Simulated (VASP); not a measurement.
**In4Hg3Pb (a cell with a defect): single point with PBE**

In4Hg3Pb (a cell with a defect):

```
CELL_PARAMETERS angstrom
1.85031 5.13197 -4.32413
-5.38728 1.04364 4.41173
1.72445 1.06546 4.31876
ATOMIC_POSITIONS crystal
Hg 0.99806 0.99471 0.00651
Hg 0.51059 0.52497 0.95761
Hg 0.96702 0.46467 0.51039
Pb 0.54091 0.01428 0.50239
In 0.28712 0.30626 0.49982
In 0.72702 0.77911 0.51065
In 0.69742 0.19296 0.99155
In 0.27001 0.77162 0.99158
```

The cell was built by a generator and needn't be a form met in nature.

```json
{
  "Program": "VASP 6.6.1",
  "Task": "single point",
  "Functional": "PBE",
  "Potentials or basis": "VASP PAW PBE potentials, release 64 (Hg, Pb_d, In_d)",
  "Cutoff": "520 eV",
  "k mesh": "3 × 3 × 3",
  "Occupations": "fermi-dirac, width 0.1 eV",
  "Spin": "no spin polarisation"
}
```

| Quantity | Value |
| --- | --- |
| Pressure | 14.9 GPa |
| Largest force | 4.920 eV/Å |
| Band gap on the k mesh | none (metal or under the smearing width) |

Forces in eV/Å, atoms in the order of the input:
```
Hg   0.273  0.728  0.208
Hg   1.525  0.167  1.656
Hg  -0.760  0.294  0.203
Pb  -1.702 -2.390  2.740
In   0.154 -1.045 -0.929
In   1.817  1.811 -4.198
In  -1.802  1.925  0.077
In   0.495 -1.490  0.242
```

Stress tensor (GPa, compression positive):
```
14.97 -0.27  0.04
-0.27 11.38  0.55
 0.04  0.55 18.49
```

Levels at points of the mesh, in eV from the Fermi level:
```tsv
k point	band 47	band 48	band 49	band 50	band 51	band 52	band 53	band 54	band 55	band 56
(0.00, 0.00, 0.00)	-3.70	-2.97	-2.21	-1.29	-0.21	0.92	1.42	1.80	1.92	2.58
```

Run time: 4.7 min on 1 thread of AMD EPYC 7R13 Processor (Zen 3), on a shared host, peak memory 0.36 GiB.

Caveat: the k mesh is coarse (spacing up to 0.47 Å⁻¹), so the values aren't converged. The run has no spin-orbit coupling, so splittings on Hg, Pb are missing.
